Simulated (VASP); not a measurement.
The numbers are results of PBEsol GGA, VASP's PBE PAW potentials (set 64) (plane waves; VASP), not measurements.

VASP ran on this input.

KPOINTS:
```
Automatic mesh
0
Gamma
10 10 10
0 0 0
```

### POSCAR
```
GdBi
1
    2.1501777320     1.2414053707     3.5104381518
   -2.1501777320     1.2414053707     3.5104381518
    0.0000000000    -2.4828115543     3.5104381183
Gd Bi
1 1
Direct
  0.7499824806   0.7499824806   0.7499824806
  0.2500175194   0.2500175194   0.2500175194
```

INCAR:
```
! general
SYSTEM   =  GdBi
PREC     =  Accurate
ENCUT    =  480
LREAL    =  .False.
LASPH    =  .True.   ! aspherical one-centre terms

! electronic loop
EDIFF    =  1E-7
NELM     =  100   ! most electronic steps
ALGO     =  Normal   ! blocked Davidson
LMAXMIX  =  6   ! l cut-off of mixed one-centre charges

! smearing
ISMEAR   =  1
SIGMA    =  0.1

! functional
GGA      =  PS

! ions
IBRION   =  2   ! conjugate gradients
NSW      =  30
ISIF     =  2
EDIFFG   =  -0.01   ! ionic stop

! output
LWAVE    =  .False.
LCHARG   =  .False.
```

POTCAR, in this order: Gd_3 Bi_d (PBE.64 set). Program: vasp_std.

Output of the run:

### OUTCAR
```
 ion  position               nearest neighbor table
   1  0.750  0.750  0.750-   2 3.04   2 3.04   2 3.04   2 3.04   2 3.04   2 3.04
   2  0.250  0.250  0.250-   1 3.04   1 3.04   1 3.04   1 3.04   1 3.04   1 3.04
  LATTYP: Found a trigonal (rhomboedric) cell.
 ALAT       =     4.2997125010
 COS(alpha) =     0.4998504525
 Subroutine PRICEL returns:
 Original cell was already a primitive cell.
 Subroutine GETGRP returns: Found  6 space group operations
The static configuration has the point symmetry C_3v.
The dynamic configuration has the point symmetry C_3v.
 Subroutine INISYM returns: Found  6 space group operations
 Subroutine IBZKPT returns following result:
 Found    116 irreducible k-points:

 Following reciprocal coordinates:
            Coordinates               Weight
  0.000000  0.000000  0.000000      1.000000
  0.100000  0.000000  0.000000      6.000000
  0.200000  0.000000  0.000000      6.000000
  0.300000  0.000000 -0.000000      6.000000
  0.400000  0.000000 -0.000000      6.000000
  0.500000  0.000000  0.000000      3.000000
  0.100000  0.100000  0.000000      6.000000
  0.200000  0.100000 -0.000000     12.000000
  0.300000  0.100000 -0.000000     12.000000
  0.400000  0.100000  0.000000     12.000000
  0.500000  0.100000  0.000000     12.000000
 -0.400000  0.100000  0.000000     12.000000
 -0.300000  0.100000  0.000000     12.000000
 -0.200000  0.100000  0.000000     12.000000
 -0.100000  0.100000  0.000000      6.000000
  0.200000  0.200000  0.000000      6.000000
  0.300000  0.200000  0.000000     12.000000
  0.400000  0.200000 -0.000000     12.000000
  0.500000  0.200000 -0.000000     12.000000
 -0.400000  0.200000  0.000000     12.000000
 -0.300000  0.200000  0.000000     12.000000
 -0.200000  0.200000  0.000000      6.000000
  0.300000  0.300000 -0.000000      6.000000
  0.400000  0.300000 -0.000000     12.000000
  0.500000  0.300000  0.000000     12.000000
 -0.400000  0.300000  0.000000     12.000000
 -0.300000  0.300000  0.000000      6.000000
  0.400000  0.400000 -0.000000      6.000000
  0.500000  0.400000  0.000000     12.000000
 -0.400000  0.400000  0.000000      6.000000
  0.500000  0.500000  0.000000      3.000000
  0.100000  0.100000  0.100000      2.000000
  0.200000  0.100000  0.100000      6.000000
  0.300000  0.100000  0.100000      6.000000
  0.400000  0.100000  0.100000      6.000000
  0.500000  0.100000  0.100000      6.000000
 -0.400000  0.100000  0.100000      6.000000
 -0.300000  0.100000  0.100000      6.000000
 -0.200000  0.100000  0.100000      6.000000
 -0.100000  0.100000  0.100000      6.000000
   k-points           NKPTS =    116   k-points in BZ     NKDIM =    116   number of bands    NBANDS=     16
   number of dos      NEDOS =    301   number of ions     NIONS =      2
   total plane-waves  NPLWV =  32768
   dimension x,y,z NGX =    32 NGY =   32 NGZ =   32
   dimension x,y,z NGXF=    64 NGYF=   64 NGZF=   64
   ions per type =               1   1
   PREC   = accura    normal or accurate (medium, high low for compatibility)
   ISTART =      0    job   : 0-new  1-cont  2-samecut
   ICHARG =      2    charge: 1-file 2-atom 10-const
   ISPIN  =      1    spin polarized calculation?
   LNONCOLLINEAR =      F non collinear calculations
   LSORBIT =      F    spin-orbit coupling
   INIWAV =      1    electr: 0-lowe 1-rand  2-diag
   ENCUT  =  480.0 eV  35.28 Ry    5.94 a.u.   7.68  7.68  7.68*2*pi/ulx,y,z
   NELM   =    100;   NELMIN=  2; NELMDL= -5     # of ELM steps
   EDIFF  = 0.1E-06   stopping-criterion for ELM
   LREAL  =      F    real-space projection
   NLSPLINE    = F    spline interpolate recip. space projectors
...
```

OSZICAR:
```
       N       E                     dE             d eps       ncg     rms          rms(c)
DAV:   1     0.160168217025E+03    0.16017E+03   -0.12505E+04  3720   0.155E+03
DAV:   2    -0.151544431929E+01   -0.16168E+03   -0.16003E+03  3928   0.372E+02
DAV:   3    -0.110440549847E+02   -0.95286E+01   -0.94826E+01  5096   0.953E+01
DAV:   4    -0.112039421895E+02   -0.15989E+00   -0.15962E+00  4328   0.154E+01
DAV:   5    -0.112086069218E+02   -0.46647E-02   -0.46646E-02  5280   0.232E+00    0.244E+01
DAV:   6    -0.111550971311E+02    0.53510E-01   -0.84156E-02  5312   0.323E+00    0.146E+01
DAV:   7    -0.111491988258E+02    0.58983E-02   -0.11815E-01  4768   0.300E+00    0.545E-01
DAV:   8    -0.111468861547E+02    0.23127E-02   -0.14792E-02  5928   0.228E+00    0.904E-02
DAV:   9    -0.111470235471E+02   -0.13739E-03   -0.17805E-03  5200   0.519E-01    0.754E-02
DAV:  10    -0.111470257873E+02   -0.22402E-05   -0.13516E-04  5560   0.207E-01    0.503E-02
DAV:  11    -0.111470302843E+02   -0.44970E-05   -0.41294E-05  5784   0.131E-01    0.141E-02
DAV:  12    -0.111470304327E+02   -0.14831E-06   -0.26621E-06  5416   0.212E-02    0.648E-03
DAV:  13    -0.111470305889E+02   -0.15626E-06   -0.30955E-07  4816   0.104E-02    0.745E-04
DAV:  14    -0.111470306493E+02   -0.60399E-07   -0.35708E-08  2824   0.203E-03
   1 F= -.11147031E+02 E0= -.11147053E+02  d E =-.111470E+02
```

**OUTCAR**
```
------------------------ aborting loop because EDIFF is reached ----------------------------------------
  FORCE on cell =-STRESS in cart. coord.  units (eV):
  Direction    XX          YY          ZZ          XY          YZ          ZX
  --------------------------------------------------------------------------------------
  Total        2.3244316      2.3244314      2.3273629      0.0000000     -0.0000002      0.0000000
  in kB       66.2409733     66.2409679     66.3245089      0.0000000     -0.0000045      0.0000000
  external PRESSURE =      66.2688167 kB  Pullay stress =       0.0000000 kB
  volume of cell :       56.22
      direct lattice vectors                 reciprocal lattice vectors
     2.150177732  1.241405371  3.510438152     0.232538916  0.134256411  0.094954919
    -2.150177732  1.241405371  3.510438152    -0.232538916  0.134256411  0.094954919
     0.000000000 -2.482811554  3.510438118     0.000000000 -0.268512824  0.094954888
 POSITION                                       TOTAL-FORCE (eV/Angst)
 -----------------------------------------------------------------------------------
      0.00000     -0.00000      7.89830         0.000000     -0.000000      0.002560
      0.00000     -0.00000      2.63301         0.000000      0.000000     -0.002560
 -----------------------------------------------------------------------------------
    total drift:                                0.000000     -0.000000      0.000016
  FREE ENERGIE OF THE ION-ELECTRON SYSTEM (eV)
  ---------------------------------------------------
  free  energy   TOTEN  =       -11.1470306493 eV

  energy  without entropy=      -11.1470972639  energy(sigma->0) =      -11.14705285

 reached required accuracy - stopping structural energy minimisation
```
(Selected blocks of OUTCAR.)

The 4f electrons are frozen in the core of the lanthanide potential, so 4f levels and their magnetism are missing.

The structure was generated: GdBi was first put into the alpha-GeTe type (R3m), but the cell run here is rocksalt in all but a tiny distortion, with six equal Gd-Bi distances of 3.04 Å. It was compressed on purpose by 3% along each axis, hence the large positive pressure.
